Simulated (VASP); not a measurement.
These are PBEsol GGA, VASP's PBE PAW potentials (set 64) (plane waves; VASP) values and carry that method's errors.

VASP ran on this input.

**INCAR**
```
# general
SYSTEM              = HgTe
PREC                = Accurate
ENCUT               = 500
LREAL               = .FALSE.   # projection in real space or not
LASPH               = .TRUE.   # aspherical one-centre terms

# electronic loop
EDIFF               = 1E-6
NELM                = 100   # most electronic steps
ALGO                = Normal   # blocked Davidson
LMAXMIX             = 6

# smearing
ISMEAR              = 1   # Methfessel-Paxton
SIGMA               = 0.1   # width (eV)

# functional
GGA                 = PS   # PBEsol

# ions
IBRION              = 2   # conjugate gradients
NSW                 = 30
ISIF                = 3   # ions, shape and volume
EDIFFG              = -0.01   # ionic stop

# output
LWAVE               = .FALSE.
LCHARG              = .FALSE.

# other
LATTICE_CONSTRAINTS = .FALSE. .FALSE. .TRUE.
```

### KPOINTS
```
K-points
0
G
  7 7 5
0 0 0
```

File POSCAR:
```
HgTe
1
    4.5180791942     0.0000000000     0.0000000000
    0.0000000000     4.5180791942     0.0000000000
    0.0000000000     0.0000000000     6.6060496365
Hg Te
2 2
Direct
  1.0000000000   1.0000000000   1.0000000000
  0.5000000000   0.5000000000   0.5000000000
  0.5000000000   0.0000000000   0.2500000000
  0.0000000000   0.5000000000   0.7500000000
```

POTCAR, in this order: Hg Te (PBE.64 set). Program: vasp_std.

Output

### OUTCAR
```
 ion  position               nearest neighbor table
   1  0.000  0.000  0.000-   3 2.80   4 2.80   4 2.80   3 2.80
   2  0.500  0.500  0.500-   3 2.80   4 2.80   3 2.80   4 2.80
   3  0.500  0.000  0.250-   1 2.80   2 2.80   2 2.80   1 2.80
   4  0.000  0.500  0.750-   1 2.80   2 2.80   1 2.80   2 2.80
  LATTYP: Found a simple tetragonal cell.
 ALAT       =     4.5180791942
 C/A-ratio  =     1.4621367516
 Subroutine PRICEL returns following result:
  LATTYP: Found a body centered tetragonal cell.
 ALAT       =     4.5180791942
 C/A-ratio  =     1.4621367516
 Subroutine GETGRP returns: Found  8 space group operations
The static configuration has the point symmetry D_2d.
The dynamic configuration has the point symmetry D_2d.
 Subroutine INISYM returns: Found  8 space group operations
 Subroutine IBZKPT returns following result:
 Found     30 irreducible k-points:

 Following reciprocal coordinates:
            Coordinates               Weight
  0.000000  0.000000  0.000000      1.000000
  0.142857  0.000000  0.000000      4.000000
  0.285714  0.000000  0.000000      4.000000
  0.428571  0.000000  0.000000      4.000000
  0.142857  0.142857  0.000000      4.000000
  0.285714  0.142857  0.000000      8.000000
  0.428571  0.142857  0.000000      8.000000
  0.285714  0.285714  0.000000      4.000000
  0.428571  0.285714  0.000000      8.000000
  0.428571  0.428571  0.000000      4.000000
  0.000000  0.000000  0.200000      2.000000
  0.142857  0.000000  0.200000      8.000000
  0.285714  0.000000  0.200000      8.000000
  0.428571  0.000000  0.200000      8.000000
  0.142857  0.142857  0.200000      8.000000
  0.285714  0.142857  0.200000     16.000000
  0.428571  0.142857  0.200000     16.000000
  0.285714  0.285714  0.200000      8.000000
  0.428571  0.285714  0.200000     16.000000
  0.428571  0.428571  0.200000      8.000000
  0.000000  0.000000  0.400000      2.000000
  0.142857  0.000000  0.400000      8.000000
  0.285714  0.000000  0.400000      8.000000
  0.428571  0.000000  0.400000      8.000000
  0.142857  0.142857  0.400000      8.000000
  0.285714  0.142857  0.400000     16.000000
  0.428571  0.142857  0.400000     16.000000
  0.285714  0.285714  0.400000      8.000000
  0.428571  0.285714  0.400000     16.000000
  0.428571  0.428571  0.400000      8.000000
   k-points           NKPTS =     30   k-points in BZ     NKDIM =     30   number of bands    NBANDS=     22
   number of dos      NEDOS =    301   number of ions     NIONS =      4
   total plane-waves  NPLWV =  62208
   dimension x,y,z NGX =    36 NGY =   36 NGZ =   48
   dimension x,y,z NGXF=    72 NGYF=   72 NGZF=   96
   ions per type =               2   2
   PREC   = accura    normal or accurate (medium, high low for compatibility)
   ISTART =      0    job   : 0-new  1-cont  2-samecut
   ICHARG =      2    charge: 1-file 2-atom 10-const
   ISPIN  =      1    spin polarized calculation?
   LNONCOLLINEAR =      F non collinear calculations
   LSORBIT =      F    spin-orbit coupling
   INIWAV =      1    electr: 0-lowe 1-rand  2-diag
   ENCUT  =  500.0 eV  36.75 Ry    6.06 a.u.   8.24  8.24 12.04*2*pi/ulx,y,z
   NELM   =    100;   NELMIN=  2; NELMDL= -5     # of ELM steps
   EDIFF  = 0.1E-05   stopping-criterion for ELM
   LREAL  =      F    real-space projection
   NLSPLINE    = F    spline interpolate recip. space projectors
   LMAXMIX     =    6 max onsite mixed and CHGCAR
   VOSKOWN=      0    Vosko Wilk Nusair interpolation
   EDIFFG = -.1E-01   stopping-criterion for IOM
   NSW    =     30    number of steps for IOM
   NBLOCK =      1;   KBLOCK =     30    inner block; outer block
   IBRION =      2    ionic relax: 0-MD 1-quasi-New 2-CG
...
```

### OSZICAR
```
       N       E                     dE             d eps       ncg     rms          rms(c)
DAV:   1     0.229987596657E+03    0.22999E+03   -0.15611E+04  1320   0.138E+03
DAV:   2     0.260642964748E+01   -0.22738E+03   -0.22091E+03  1488   0.312E+02
DAV:   3    -0.905573209526E+01   -0.11662E+02   -0.11608E+02  1578   0.708E+01
DAV:   4    -0.920552556278E+01   -0.14979E+00   -0.14975E+00  1644   0.750E+00
DAV:   5    -0.920696442166E+01   -0.14389E-02   -0.14388E-02  1590   0.762E-01    0.112E+01
DAV:   6    -0.875213132476E+01    0.45483E+00   -0.12667E+00  1410   0.133E+01    0.864E+00
DAV:   7    -0.874043928780E+01    0.11692E-01   -0.42081E-01  1374   0.394E+00    0.290E+00
DAV:   8    -0.873346341852E+01    0.69759E-02   -0.54318E-02  1404   0.252E+00    0.963E-01
DAV:   9    -0.873344807720E+01    0.15341E-04   -0.45895E-03  1476   0.709E-01    0.308E-01
DAV:  10    -0.873333467782E+01    0.11340E-03   -0.60974E-04  1478   0.241E-01    0.519E-02
DAV:  11    -0.873334538015E+01   -0.10702E-04   -0.23023E-04  1384   0.130E-01    0.530E-02
DAV:  12    -0.873334065543E+01    0.47247E-05   -0.19822E-05  1488   0.448E-02    0.361E-02
DAV:  13    -0.873333939462E+01    0.12608E-05   -0.12767E-05  1446   0.228E-02    0.207E-02
DAV:  14    -0.873333976857E+01   -0.37394E-06   -0.13304E-06   918   0.782E-03
   1 F= -.87333398E+01 E0= -.87332930E+01  d E =-.873334E+01
       N       E                     dE             d eps       ncg     rms          rms(c)
DAV:   1    -0.875820614853E+01   -0.24867E-01   -0.72412E-01  1368   0.754E+00    0.111E+00
DAV:   2    -0.873974999075E+01    0.18456E-01   -0.49298E-02  1428   0.268E+00    0.403E-01
DAV:   3    -0.873731213551E+01    0.24379E-02   -0.59200E-03  1416   0.604E-01    0.370E-01
DAV:   4    -0.873666108737E+01    0.65105E-03   -0.96874E-04  1440   0.253E-01    0.634E-02
DAV:   5    -0.873655801469E+01    0.10307E-03   -0.40140E-04  1488   0.208E-01    0.539E-02
DAV:   6    -0.873656130801E+01   -0.32933E-05   -0.38744E-05  1404   0.641E-02    0.345E-02
DAV:   7    -0.873655947545E+01    0.18326E-05   -0.25251E-05  1428   0.559E-02    0.694E-03
DAV:   8    -0.873655926753E+01    0.20792E-06   -0.39024E-06  1254   0.216E-02
   2 F= -.87365593E+01 E0= -.87365056E+01  d E =-.321950E-02
       N       E                     dE             d eps       ncg     rms          rms(c)
DAV:   1    -0.874675071924E+01   -0.10191E-01   -0.32216E-01  1374   0.502E+00    0.737E-01
DAV:   2    -0.873855086423E+01    0.81999E-02   -0.21900E-02  1422   0.178E+00    0.265E-01
DAV:   3    -0.873746457234E+01    0.10863E-02   -0.26571E-03  1422   0.404E-01    0.244E-01
DAV:   4    -0.873717702713E+01    0.28755E-03   -0.43255E-04  1452   0.170E-01    0.414E-02
DAV:   5    -0.873713042622E+01    0.46601E-04   -0.18114E-04  1476   0.140E-01    0.357E-02
DAV:   6    -0.873713173245E+01   -0.13062E-05   -0.17179E-05  1404   0.427E-02    0.230E-02
DAV:   7    -0.873713100901E+01    0.72345E-06   -0.11417E-05  1350   0.375E-02    0.544E-03
DAV:   8    -0.873713083715E+01    0.17186E-06   -0.18229E-06   684   0.154E-02
   3 F= -.87371308E+01 E0= -.87370717E+01  d E =-.379107E-02
```

OUTCAR:
```
------------------------ aborting loop because EDIFF is reached ----------------------------------------
  FORCE on cell =-STRESS in cart. coord.  units (eV):
  Direction    XX          YY          ZZ          XY          YZ          ZX
  --------------------------------------------------------------------------------------
  Total        0.6832746      0.6832746     -0.0101710      0.0000000      0.0000000      0.0000000
  in kB        8.0177201      8.0177201     -0.1193493      0.0000000      0.0000000      0.0000000
  external PRESSURE =       5.3053636 kB  Pullay stress =       0.0000000 kB
  volume of cell :      136.54
      direct lattice vectors                 reciprocal lattice vectors
     4.518079194  0.000000000  0.000000000     0.221332995  0.000000000  0.000000000
     0.000000000  4.518079194  0.000000000     0.000000000  0.221332995  0.000000000
     0.000000000  0.000000000  6.688786281     0.000000000  0.000000000  0.149503955
 POSITION                                       TOTAL-FORCE (eV/Angst)
 -----------------------------------------------------------------------------------
      0.00000      0.00000      0.00000         0.000000     -0.000000     -0.000000
      2.25904      2.25904      3.34439        -0.000000      0.000000      0.000000
      2.25904      0.00000      1.67220         0.000000     -0.000000     -0.000000
      0.00000      2.25904      5.01659         0.000000     -0.000000     -0.000000
 -----------------------------------------------------------------------------------
    total drift:                                0.000000      0.000000      0.000000
  FREE ENERGIE OF THE ION-ELECTRON SYSTEM (eV)
  ---------------------------------------------------
  free  energy   TOTEN  =        -8.7371308371 eV

  energy  without entropy=       -8.7369535045  energy(sigma->0) =       -8.73707173

 reached required accuracy - stopping structural energy minimisation
```
(Selected blocks of OUTCAR.)

**CONTCAR**
```
HgTe
   1.00000000000000
     4.5180791942000003    0.0000000000000000    0.0000000000000000
     0.0000000000000000    4.5180791942000003    0.0000000000000000
     0.0000000000000000    0.0000000000000000    6.6887862805140870
  Hg              Te
     2     2
Direct
     0.0000000000000000    0.0000000000000000    0.0000000000000000
     0.5000000000000000    0.5000000000000000    0.5000000000000000
     0.5000000000000000    0.0000000000000000    0.2500000000000000
     0.0000000000000000    0.5000000000000000    0.7500000000000000
```

OUTCAR:
```
 val. band max:        2.8879398756   @ k =   0.0000   0.0000   0.0000

 cond. band min:       3.5010496750   @ k =   0.4286   0.0000   0.4000


 Fermi energy:         2.8935698815

 k-point     1 :       0.0000    0.0000    0.0000
  band No.  band energies     occupation
      1      -9.1044      2.00000
      2      -8.3588      2.00000
      3      -4.4491      2.00000
      4      -4.4370      2.00000
      5      -4.4370      2.00000
      6      -4.2604      2.00000
      7      -4.1076      2.00000
      8      -4.1076      2.00000
      9      -3.9378      2.00000
     10      -3.9054      2.00000
     11      -3.8553      2.00000
     12      -3.5398      2.00000
     13      -2.7137      2.00000
     14       0.7176      2.00000
     15       0.7176      2.00000
     16       1.9958      2.00000
     17       2.7139      2.02914
     18       2.8879      1.09512
     19       2.8879      1.09512
     20       4.8994      0.00000
     21       5.3795      0.00000
     22       7.0462      0.00000

 k-point     2 :       0.1429    0.0000    0.0000
  band No.  band energies     occupation
      1      -9.0363      2.00000
      2      -8.3585      2.00000
      3      -4.4328      2.00000
      4      -4.4213      2.00000
      5      -4.4102      2.00000
      6      -4.2538      2.00000
      7      -4.1256      2.00000
      8      -4.0827      2.00000
      9      -3.9328      2.00000
     10      -3.9131      2.00000
     11      -3.8696      2.00000
     12      -3.4751      2.00000
     13      -2.7237      2.00000
     14       0.3269      2.00000
     15       0.8482      2.00000
     16       1.0852      2.00000
     17       2.3920      2.00000
     18       2.8198      1.94474
     19       3.5155     -0.00000
     20       5.0909      0.00000
     21       5.9979      0.00000
     22       6.7252      0.00000

 k-point     3 :       0.2857    0.0000    0.0000
  band No.  band energies     occupation
      1      -8.8578      2.00000
...
```

Unless said otherwise, spin-orbit coupling is left out, though it shifts the bands of the heavy elements here.

The compound is HgTe in the zinc blende structure. This cell is a film held at an in-plane strain of -2 % and -2 %. Symmetry was kept, so distortions that lower it aren't found. Bands 18 and 19 touch at Γ and are both about half filled, so there is no gap here: the printed "val. band max" and "cond. band min" don't bound one. The cell holds two primitive cells, so its bands are folded and its k-points aren't those of the primitive zone.
